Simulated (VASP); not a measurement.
A 71-atom supercell of GaN (wurtzite) holds O on the N site with a neighbouring Ga vacancy in charge state -2. It is relaxed twice, with the total moment held at 0 and at 2 μB. Method: PBE GGA, VASP's PBE PAW potentials (set 64) (plane waves; VASP). Numerical set-up: PREC = Normal, LREAL = Auto, ISYM = 0, NELECT = 288.0, EDIFF = 1E-5, 400 eV cut-off, 1×1×1 Γ-centred mesh, Gaussian smearing of 0.050 eV, potentials Ga N O.

The cell is charged, with a uniform compensating background. The supercell is sampled at Γ alone, which is coarse: total energies, pressure and levels can be off, energies of defects by several tenths of an eV.

Task: Which spin state lies lower, and by how much?

Result: The state with 0 μB lies lower, by 0.61 eV.

The cell is a supercell with a defect, built from GaN (wurtzite).
